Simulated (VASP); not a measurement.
A convergence study with VASP on PbF2 (fluorite): a few settings are varied, all else stays as given below, so the limit is that of these other settings. The cell's lengths are 1 % over those of the tabulated start and one atom is moved, so it is off equilibrium.

```xyz
3
Lattice="0.0000 2.9997 2.9997 2.9997 0.0000 2.9997 2.9997 2.9997 0.0000" Properties=species:S:1:pos:R:3 pbc="T T T"
Pb     0.0000     0.0000     0.0000
F      1.4998     1.4998     1.4998
F      4.5601     4.4996     4.4996
```

Computed with PBE GGA, VASP's PBE PAW potentials (set 64) (plane waves; VASP). The last row used: LREAL = Auto, 700 eV cut-off, 5×5×5 Γ-centred mesh, Gaussian smearing of 0.050 eV, potentials Pb_d F.

Unless said otherwise, spin-orbit coupling is left out, though it shifts the bands of the heavy elements here. Gaps are read on the run's mesh, which can miss a band edge.

| setting | E (eV/atom) | pressure (GPa) | largest force (eV/Å) | gap on the mesh (eV) | plane waves |
|---|---|---|---|---|---|
| ENCUT = 400, LREAL = .FALSE., PREC = Normal | -4.7931 | -6.82 | 0.131 | 4.503 | 990 |
| ENCUT = 500, LREAL = .FALSE., PREC = Normal | -4.7824 | -0.25 | 0.137 | 4.484 | 1386 |
| ENCUT = 600, LREAL = .FALSE., PREC = Normal | -4.7834 | -0.15 | 0.137 | 4.485 | 1829 |
| ENCUT = 700, LREAL = .FALSE., PREC = Normal | -4.7849 | -0.19 | 0.137 | 4.487 | 2288 |
| ENCUT = 500, LREAL = .FALSE., PREC = Accurate | -4.7823 | -0.25 | 0.136 | 4.484 | 1386 |
| ENCUT = 600, LREAL = .FALSE., PREC = Accurate | -4.7834 | -0.15 | 0.137 | 4.485 | 1829 |
| ENCUT = 400, LREAL = Auto, PREC = Normal | -4.7933 | -6.73 | 0.132 | 4.503 | 990 |
| ENCUT = 500, LREAL = Auto, PREC = Normal | -4.7821 | -0.15 | 0.110 | 4.484 | 1386 |
| ENCUT = 600, LREAL = Auto, PREC = Normal | -4.7849 | -0.37 | 0.141 | 4.485 | 1829 |
| ENCUT = 700, LREAL = Auto, PREC = Normal | -4.7853 | -0.27 | 0.144 | 4.487 | 2288 |
| ENCUT = 400, LREAL = Auto, PREC = Accurate | -4.7929 | -6.81 | 0.131 | 4.503 | 990 |
| ENCUT = 500, LREAL = Auto, PREC = Accurate | -4.7833 | -0.26 | 0.140 | 4.484 | 1386 |
| ENCUT = 600, LREAL = Auto, PREC = Accurate | -4.7839 | -0.17 | 0.137 | 4.485 | 1829 |
| ENCUT = 700, LREAL = Auto, PREC = Accurate | -4.7854 | -0.19 | 0.137 | 4.487 | 2288 |

Left out are rungs that failed or repeat a setting and relaxations that didn't move; long series are thinned to 24 rows.

The compound is PbF2 in the fluorite structure, the β form. The cell was not relaxed at this level, it is distorted from the ideal structure.
